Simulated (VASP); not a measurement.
Level of theory: vdW-DF2, VASP's PBE PAW potentials (set 64) (plane waves; VASP 6.6.1).

VASP ran on this input.

KPOINTS:
```
K-points
0
Gamma
  10 10 10
0 0 0
```

POSCAR:
```
Yb
1.0
  0.0000000000   2.7400000000   2.7400000000
  2.7400000000   0.0000000000   2.7400000000
  2.7400000000   2.7400000000   0.0000000000
Yb
1
Direct
  0.0000000000   0.0000000000   0.0000000000
```

**INCAR**
```
# general
SYSTEM   = Yb
PREC     = Accurate
ENCUT    = 520
LREAL    = F
LASPH    = T

# electronic loop
EDIFF    = 1E-6
NELM     = 100
ALGO     = Normal
LMAXMIX  = 6

# smearing
ISMEAR   = 1
SIGMA    = 0.1

# functional
GGA      = ML
LUSE_VDW = T
AGGAC    = 0.0
ZAB_VDW  = -1.8867

# ions
IBRION   = 2
NSW      = 60
ISIF     = 3
EDIFFG   = -0.01

# output
LWAVE    = F
LCHARG   = F
```

POTCAR, in this order: Yb_2 (PBE.64 set). Program: vasp_std.

The 4f electrons are frozen in the core of the lanthanide potential, so the 4f levels are missing from the bands. In divalent Yb metal the 4f shell is full and carries no moment.

**Question.** Estimate the energy per atom (σ→0), volume per atom, band gap (on the k-mesh).

**Answer.** 
The energy per atom (σ→0) is 1.231 eV/atom. The band gap (on the k-mesh) is none (metal, semimetal or under 0.01 eV) and the volume per atom comes out as 40.59 Å³/atom.

File OSZICAR:
```
...
       N       E                     dE             d eps       ncg     rms          rms(c)
DAV:   1     0.123108863526E+01   -0.36239E-03   -0.62785E-03   752   0.662E-01    0.800E-02
DAV:   2     0.123132936014E+01    0.24072E-03   -0.21694E-04   752   0.136E-01    0.464E-02
DAV:   3     0.123143701110E+01    0.10765E-03   -0.29700E-04   864   0.139E-01    0.194E-02
DAV:   4     0.123143816214E+01    0.11510E-05   -0.30114E-06   752   0.186E-02    0.145E-02
DAV:   5     0.123143964604E+01    0.14839E-05   -0.11868E-06   880   0.742E-03    0.188E-03
DAV:   6     0.123143971650E+01    0.70460E-07   -0.32231E-08   376   0.165E-03
   5 F= 0.12314397E+01 E0= 0.12314622E+01  d E =-.388669E-03
```

The compound is Yb in the fcc structure. This run relaxes it. Symmetry was kept, so distortions that lower it aren't found.
